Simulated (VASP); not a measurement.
# Al3InN4 (Pmn2_1) in VASP: single point with r2SCAN

Aim: the single point of Al3InN4 with r2SCAN.

All numbers are computed with VASP 6.6.1; they aren't measurements. Logs are shortened: lines on timing, memory, paths and dates and some standing lists are left out, and cuts for length are marked.

## 1. The crystal as given

The structure is orthorhombic, space group Pmn2_1 (No. 31). Conventional cell: a = 6.464 Å, b = 5.587 Å, c = 5.224 Å, α = 90.00°, β = 90.00°, γ = 90.00°. Around Al (site symmetry m) lie 4 N at 1.89 to 1.93 Å. Al (site symmetry 1) has 4 N at 1.90 to 1.94 Å as nearest neighbours. In (site symmetry m) has 4 N at 2.15 to 2.21 Å as nearest neighbours. N (site symmetry m) has 3 Al at 1.91 to 1.92 Å and 1 In at 2.16 Å as nearest neighbours. Around N (site symmetry 1) lie 3 Al at 1.89 to 1.91 Å and 1 In at 2.15 Å. N (site symmetry m) is surrounded by 3 Al at 1.93 to 1.94 Å and 1 In at 2.21 Å.

The cell was built by a generator and needn't be a form met in nature.

## 2. Single point, r2SCAN

Contents of INCAR:

```
SYSTEM = Al3InN4
PREC = Accurate
ENCUT = 520
EDIFF = 1E-6
ISMEAR = 0
SIGMA = 0.03
LREAL = .False.
LASPH = .True.
NELM = 150
ALGO = Normal
ISIF = 2
LWAVE = .False.
LCHARG = .False.
METAGGA = R2SCAN
LMIXTAU = .True.
KPAR = 4
```

Contents of KPOINTS:

```
regular mesh
0
Gamma
  4 6 6
  0 0 0
```

Contents of POSCAR:

```
Al3InN4
1.0
    6.4642400000      0.0000000000      0.0000000000
    0.0000000000      5.5874300000      0.0000000000
    0.0000000000      0.0000000000      5.2239400000
Al In N
6 2 8
Direct
    0.0000000000      0.1789870000      0.5000080000
    0.2493830000      0.6624470000      0.4998300000
    0.7506170000      0.6624470000      0.4998300000
    0.5000000000      0.8210130000      0.0000080000
    0.7493830000      0.3375530000      0.9998300000
    0.2506170000      0.3375530000      0.9998300000
    0.5000000000      0.1637770000      0.4972890000
    0.0000000000      0.8362230000      0.9972890000
    0.0000000000      0.2034340000      0.8655040000
    0.2721030000      0.6520880000      0.8640410000
    0.7278970000      0.6520880000      0.8640410000
    0.0000000000      0.8420590000      0.4194130000
    0.5000000000      0.7965660000      0.3655040000
    0.7721030000      0.3479120000      0.3640410000
    0.2278970000      0.3479120000      0.3640410000
    0.5000000000      0.1579410000      0.9194130000
```

Potentials or basis: VASP PAW PBE potentials, release 64 (Al, In_d, N).

Launch:

```sh
> cat potpaw_PBE.64/Al/POTCAR potpaw_PBE.64/In_d/POTCAR potpaw_PBE.64/N/POTCAR > POTCAR
> mpirun -np 4 vasp_std > vasp.out
```

OUTCAR:

```text
SYSTEM = Al3InN4
   PREC = Accurate
   ENCUT = 520
   EDIFF = 1E-6
   ISMEAR = 0
   LREAL = .False.
   LASPH = .True.
   NELM = 150
   ISIF = 2
   METAGGA = R2SCAN

 ion  position               nearest neighbor table
   1  0.000  0.179  0.500-  14 1.89  15 1.89   9 1.91  12 1.93   2 3.15   3 3.15   5 3.20   6 3.20
                             5 3.20   6 3.20   8 3.23   7 3.23   7 3.23   8 3.25   3 3.31   2 3.31
   2  0.249  0.662  0.500-  15 1.90  10 1.91  13 1.92  12 1.94   1 3.15   6 3.18   6 3.18   4 3.20
                             4 3.20   8 3.21   7 3.22   3 3.22   8 3.23   7 3.24   3 3.24   1 3.31
   3  0.751  0.662  0.500-  14 1.90  11 1.91  13 1.92  12 1.94   1 3.15   5 3.18   5 3.18   4 3.20
                             4 3.20   8 3.21   7 3.22   2 3.22   8 3.23   7 3.24   2 3.24   1 3.31
   4  0.500  0.821  0.000-  10 1.89  11 1.89  13 1.91  16 1.93   5 3.15   6 3.15   2 3.20   3 3.20
                             2 3.20   3 3.20   7 3.23   8 3.23   8 3.23   7 3.25   5 3.31   6 3.31
   5  0.749  0.338  1.000-  11 1.90  14 1.91   9 1.92  16 1.94   4 3.15   3 3.18   3 3.18   1 3.20
                             1 3.20   7 3.21   8 3.22   6 3.22   7 3.23   8 3.24   6 3.24   4 3.31
   6  0.251  0.338  1.000-  10 1.90  15 1.91   9 1.92  16 1.94   4 3.15   2 3.18   2 3.18   1 3.20
                             1 3.20   7 3.21   8 3.22   5 3.22   7 3.23   8 3.24   5 3.24   4 3.31
   7  0.500  0.164  0.497-  14 2.15  15 2.15  13 2.16  16 2.21   5 3.21   6 3.21   2 3.22   3 3.22
                             4 3.23   6 3.23   5 3.23   1 3.23   1 3.23   3 3.24   2 3.24   4 3.25
   8  0.000  0.836  0.997-  10 2.15  11 2.15   9 2.16  12 2.21   2 3.21   3 3.21   5 3.22   6 3.22
                             1 3.23   3 3.23   2 3.23   4 3.23   4 3.23   6 3.24   5 3.24   1 3.25
   9  0.000  0.203  0.866-   1 1.91   5 1.92   6 1.92   8 2.16
  10  0.272  0.652  0.864-   4 1.89   6 1.90   2 1.91   8 2.15
  11  0.728  0.652  0.864-   4 1.89   5 1.90   3 1.91   8 2.15
  12  0.000  0.842  0.419-   1 1.93   2 1.94   3 1.94   8 2.21
  13  0.500  0.797  0.366-   4 1.91   3 1.92   2 1.92   7 2.16
  14  0.772  0.348  0.364-   1 1.89   3 1.90   5 1.91   7 2.15
  15  0.228  0.348  0.364-   1 1.89   2 1.90   6 1.91   7 2.15
  16  0.500  0.158  0.919-   4 1.93   5 1.94   6 1.94   7 2.21

  LATTYP: Found a simple orthorhombic cell.
 ALAT       =     5.2239400000
 B/A-ratio  =     1.0695815802
 C/A-ratio  =     1.2374261573

  Lattice vectors:

 A1 = (   0.0000000000,   0.0000000000,  -5.2239400000)
 A2 = (   0.0000000000,   5.5874300000,   0.0000000000)
 A3 = (   6.4642400000,   0.0000000000,   0.0000000000)

Analysis of symmetry for initial positions (statically):
=====================================================================
 Subroutine PRICEL returns:
 Original cell was already a primitive cell.

 Routine SETGRP: Setting up the symmetry group for a
 simple orthorhombic supercell.

 Subroutine GETGRP returns: Found  4 space group operations
 (whereof  2 operations were pure point group operations)
 out of a pool of  8 trial point group operations.

The static configuration has the point symmetry C_1h.
 The point group associated with its full space group is C_2v.

Analysis of symmetry for dynamics (positions and initial velocities):
=====================================================================
 Subroutine PRICEL returns:
 Original cell was already a primitive cell.

 Routine SETGRP: Setting up the symmetry group for a
 simple orthorhombic supercell.

 Subroutine GETGRP returns: Found  4 space group operations
 (whereof  2 operations were pure point group operations)
 out of a pool of  8 trial point group operations.

The dynamic configuration has the point symmetry C_1h.
 The point group associated with its full space group is C_2v.

 Subroutine INISYM returns: Found  4 space group operations
 (whereof  2 operations are pure point group operations),
 and found     1 'primitive' translations

----------------------------------------------------------------------------------------

                                     Primitive cell

  volume of cell :     188.6808

  direct lattice vectors                    reciprocal lattice vectors
     6.464240000  0.000000000  0.000000000     0.154697227  0.000000000  0.000000000
     0.000000000  5.587430000  0.000000000     0.000000000  0.178973159  0.000000000
     0.000000000  0.000000000  5.223940000     0.000000000  0.000000000  0.191426395

  length of vectors
     6.464240000  5.587430000  5.223940000     0.154697227  0.178973159  0.191426395

  position of ions in fractional coordinates (direct lattice)
     0.000000000  0.178987000  0.500008000
     0.249383000  0.662447000  0.499830000
[... 46 lines left out ...]
     0.000000000  0.029828860  0.000000000     0.000000000  0.166666667  0.000000000
     0.000000000  0.000000000  0.031904399     0.000000000  0.000000000  0.166666667

  Length of vectors
     0.038674307  0.029828860  0.031904399

  Shift w.r.t. Gamma in fractional coordinates (k-lattice)
     0.000000000  0.000000000  0.000000000

 Subroutine IBZKPT returns following result:
 ===========================================

 Found     48 irreducible k-points:

 Following reciprocal coordinates:
            Coordinates               Weight
  0.000000  0.000000  0.000000      1.000000
  0.250000  0.000000  0.000000      2.000000
  0.500000  0.000000  0.000000      1.000000
  0.000000  0.166667  0.000000      2.000000
  0.250000  0.166667  0.000000      4.000000
  0.500000  0.166667  0.000000      2.000000
[... 16 lines left out ...]
  0.250000  0.500000  0.166667      4.000000
  0.500000  0.500000  0.166667      2.000000
 [... further k-points ...]
   k-points           NKPTS =     48   k-points in BZ     NKDIM =     48   number of bands    NBANDS=     51
   number of dos      NEDOS =    301   number of ions     NIONS =     16
   total plane-waves  NPLWV =  80640
   dimension x,y,z NGX =    48 NGY =   42 NGZ =   40
   dimension x,y,z NGXF=    96 NGYF=   84 NGZF=   80
   ions per type =               6   2   8
   NGX,Y,Z   is equivalent  to a cutoff of  12.34, 12.50, 12.73 a.u.
   NGXF,Y,Z  is equivalent  to a cutoff of  24.69, 24.99, 25.46 a.u.
 SYSTEM =  Al3InN4
   PREC   = accura    normal or accurate (medium, high low for compatibility)
   ISTART =      0    job   : 0-new  1-cont  2-samecut
   ICHARG =      2    charge: 1-file 2-atom 10-const
   ISPIN  =      1    spin polarized calculation?
   LNONCOLLINEAR =      F non collinear calculations
   LSORBIT =      F    spin-orbit coupling
   LASPH  =      T    aspherical Exc in radial PAW
   ENCUT  =  520.0 eV  38.22 Ry    6.18 a.u.  12.02 10.39  9.71*2*pi/ulx,y,z
   NELM   =    150;   NELMIN=  2; NELMDL= -5     # of ELM steps
   EDIFF  = 0.1E-05   stopping-criterion for ELM
   LREAL  =      F    real-space projection
   EDIFFG = 0.1E-04   stopping-criterion for IOM
   NSW    =      0    number of steps for IOM
   IBRION =     -1    ionic relax: 0-MD 1-quasi-New 2-CG
   NFREE  =      0    steps in history (QN), initial steepest desc. (CG)
   ISIF   =      2    stress and relaxation
   ISYM   =      2    0-nonsym 1-usesym 2-fastsym
   POTIM  = 0.5000    time-step for ionic-motion
   TEBEG  =    0.0;   TEEND  =   0.0 temperature during run
   PSTRESS=    0.0 pullay stress
   NELECT =      84.0000    total number of electrons
   NUPDOWN=      -1.0000    fix difference up-down
   EMIN   =  10.00;   EMAX   =-10.00  energy-range for DOS
   EFERMI =   0.00;   METHOD = LEGACY
   ISMEAR =     0;   SIGMA  =   0.03  broadening in eV -4-tet -1-fermi 0-gaus
   EFERMI_NEDOS =   21; number of points for ismear=-14 and -15
   IALGO  =     38    algorithm
   IMIX   =      4    mixing-type and parameters
     AMIX     =   0.40;   BMIX     =  1.00
     AMIX_MAG =   1.60;   BMIX_MAG =  1.00
  volume/ion in A,a.u.               =      11.79        79.58
  Fermi-wavevector in a.u.,A,eV,Ry     =   1.250044  2.362241 21.260604  1.562610
  Thomas-Fermi vector in A             =   2.384057
   LORBIT       =      0    0 simple, 1 ext, 2 COOP (PROOUT), +10 PAW based schemes
   METAGGA = R2SCAN    functional components
   LHFCALC =     F    Hartree Fock is set to
   AEXX    =    0.0000 exact exchange contribution
   IVDW    =     0    specifies the selected vdW correction
   LEPSILON=     F    determine dielectric tensor
   LRPA    =     F    only Hartree local field effects (RPA)
 non-spin polarized calculation
 Gauss-broadening in eV      SIGMA  =   0.03
  energy-cutoff  :      520.00
  volume of cell :      188.68
 maximum number of plane-waves:      5136
   NGX = 25   NGY = 21   NGZ = 19

 number of electron      83.9999996 magnetization

 Free energy of the ion-electron system (eV)
  ---------------------------------------------------
  ext. energy  EPLUGINS =         0.00000000
  ---------------------------------------------------
  free energy    TOTEN  =      -178.82367502 eV

  energy without entropy =     -178.82367502  energy(sigma->0) =     -178.82367502

 E-fermi :   5.9823     XC(G=0): -11.4047

 val. band max:        5.7952328550   @ k =   0.0000   0.0000   0.0000
 cond. band min:       8.8201542030   @ k =   0.0000   0.0000   0.0000
 fundamental gap:      3.0249213480
 Fermi energy:         5.9823004228

 k-point     1 :       0.0000    0.0000    0.0000
  band No.  band energies     occupation
      1      -9.7446      2.00000
      2      -8.8191      2.00000
      3      -8.7241      2.00000
      4      -8.7201      2.00000
      5      -8.4109      2.00000
      6      -8.3859      2.00000
[... 1285 lines left out ...]
     50      13.2979      0.00000
     51      14.0107      0.00000

 [... further k-points ...]

------------------------ aborting loop because EDIFF is reached ----------------------------------------

  FORCE on cell =-STRESS in cart. coord.  units (eV):
  Direction    XX          YY          ZZ          XY          YZ          ZX
  --------------------------------------------------------------------------------------
  -------------------------------------------------------------------------------------
  Total       -5.1391332     -5.1779500     -5.4026053      0.0000000      0.0000000      0.0000000
  in kB      -43.6387912    -43.9684023    -45.8760563      0.0000000      0.0000000      0.0000000
  external PRESSURE =     -44.4944166 kB  Pullay stress =       0.0000000 kB

 VOLUME and BASIS-vectors are now :
 -----------------------------------------------------------------------------
  energy-cutoff  :      520.00
  volume of cell :      188.68
      direct lattice vectors                 reciprocal lattice vectors
     6.464240000  0.000000000  0.000000000     0.154697227  0.000000000  0.000000000
     0.000000000  5.587430000  0.000000000     0.000000000  0.178973159  0.000000000
     0.000000000  0.000000000  5.223940000     0.000000000  0.000000000  0.191426395

 POSITION                                       TOTAL-FORCE (eV/Angst)
 -----------------------------------------------------------------------------------
      0.00000      1.00008      2.61201         0.000000      0.067444      0.001982
      1.61207      3.70138      2.61108         0.016908     -0.032108      0.015270
      4.85217      3.70138      2.61108        -0.016908     -0.032108      0.015270
      3.23212      4.58735      0.00004         0.000000     -0.067444      0.001982
      4.84419      1.88605      5.22305         0.016908      0.032108      0.015270
      1.62005      1.88605      5.22305        -0.016908      0.032108      0.015270
[... 8 lines left out ...]
      1.47318      1.94393      1.90173         0.023316     -0.016216      0.019021
      3.23212      0.88248      4.80296         0.000000      0.000626     -0.028107
 -----------------------------------------------------------------------------------
    total drift:                                0.000000      0.000000      0.046133

  FREE ENERGIE OF THE ION-ELECTRON SYSTEM (eV)
  ---------------------------------------------------
  free  energy   TOTEN  =      -178.8236750171 eV

  energy  without entropy=     -178.8236750171  energy(sigma->0) =     -178.82367502
```

It took 3.1 min on 4 MPI ranks of Intel Xeon 6975P-C (Granite Rapids), shared host; peak memory 0.54 GiB.

Results:

```
Free energy            : -178.8237 eV
Pressure               : -4.4 GPa
Largest force          : 0.067 eV/Å
Band gap on the k mesh : 3.02 eV, direct
```

Forces in eV/Å, atoms in the order of the input:
```
Al   0.000  0.067  0.002
Al   0.017 -0.032  0.015
Al  -0.017 -0.032  0.015
Al   0.000 -0.067  0.002
Al   0.017  0.032  0.015
Al  -0.017  0.032  0.015
In   0.000  0.003 -0.051
In   0.000 -0.003 -0.051
N    0.000 -0.031  0.008
N   -0.023  0.016  0.019
N    0.023  0.016  0.019
N    0.000 -0.001 -0.028
N    0.000  0.031  0.008
N   -0.023 -0.016  0.019
N    0.023 -0.016  0.019
N    0.000  0.001 -0.028
```

Stress tensor (GPa, compression positive):
```
-4.36  0.00  0.00
 0.00 -4.40  0.00
 0.00  0.00 -4.59
```

Levels at points of the mesh, in eV from the valence-band top:
```
           k point  band 40  band 41  band 42  band 43  band 44  band 45
(0.00, 0.00, 0.00)    -0.13    -0.04     0.00     3.02     5.21     5.99
(0.50, 0.00, 0.00)    -0.42    -0.34    -0.34     4.84     4.84     5.78
(0.00, 0.50, 0.00)    -0.39    -0.13    -0.13     4.69     4.87     5.99
(0.50, 0.50, 0.00)    -0.70    -0.47    -0.47     5.29     5.29     6.43
(0.00, 0.00, 0.50)    -0.38    -0.23    -0.23     4.91     4.91     5.82
(0.50, 0.00, 0.50)    -0.77    -0.18    -0.18     5.49     5.49     6.32
(0.00, 0.50, 0.50)    -0.67    -0.45    -0.45     5.12     5.12     5.46
(0.50, 0.50, 0.50)    -0.86    -0.47    -0.47     5.36     5.36     6.16
```

Caveat: the PAW data sets were made with another functional, which shifts forces and pressure a little; spin-orbit coupling is left out, which moves the levels of the heavy elements. A k mesh can miss the band edges.
